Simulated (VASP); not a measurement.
Level of theory: PBE GGA, VASP's PBE PAW potentials (set 64) (plane waves; VASP).

A VASP calculation is set up with these files.

### KPOINTS
```
Automatic mesh
0
Gamma
7 7 1
0 0 0
```

POSCAR:
```
MoSeS
1
    3.2449619102     0.0000000000     0.0000000000
   -1.6224809551     2.8102194311     0.0000000000
   -0.0000000000     0.0000000000    22.3475791574
Mo Se S
2 2 2
Direct
  0.3333330000   0.6666670000   0.1515349981
  0.6666670000   0.3333330000   0.4503167886
  0.3333330000   0.6666670000   0.5262672695
  0.3333330000   0.6666670000   0.3743991385
  0.6666670000   0.3333330000   0.0824337278
  0.6666670000   0.3333330000   0.2206480775
```

INCAR:
```
# general
SYSTEM  = MoSeS
PREC    = Accurate
ENCUT   = 480
LREAL   = .FALSE.
LASPH   = .TRUE.

# electronic loop
EDIFF   = 1E-6
NELM    = 100
ALGO    = Normal
LMAXMIX = 4

# smearing
ISMEAR  = 0
SIGMA   = 0.05

# functional
GGA     = PE

# ions
IBRION  = 2
NSW     = 60
ISIF    = 3
EDIFFG  = -0.02

# output
LWAVE   = .FALSE.
LCHARG  = .FALSE.
```

POTCAR, in this order: Mo Se S (PBE.64 set). Program: vasp_std.

The cell holds a wide vacuum, so values per volume refer to the whole cell. Energy and stress use the plane-wave basis of the starting cell.

What does the run give for the energy per atom (σ→0)?

The energy per atom (σ→0) is -6.951 eV/atom.

OSZICAR:
```
...
DAV:   2    -0.417071022802E+02    0.53904E-03   -0.36466E-03   420   0.389E-01    0.108E-01
DAV:   3    -0.417069282301E+02    0.17405E-03   -0.23085E-04   444   0.978E-02    0.600E-02
DAV:   4    -0.417068118607E+02    0.11637E-03   -0.31998E-04   412   0.815E-02    0.281E-02
DAV:   5    -0.417068040438E+02    0.78168E-05   -0.28764E-05   478   0.311E-02    0.159E-02
DAV:   6    -0.417068021690E+02    0.18748E-05   -0.78219E-06   466   0.142E-02    0.819E-03
DAV:   7    -0.417067997304E+02    0.24386E-05   -0.57990E-06   436   0.117E-02    0.404E-03
DAV:   8    -0.417068002705E+02   -0.54005E-06   -0.12927E-06   260   0.664E-03
  25 F= -.41706800E+02 E0= -.41706800E+02  d E =-.977151E-04
```

The cell is a sheet with vacuum, built from a database entry that may be metastable or hypothetical.
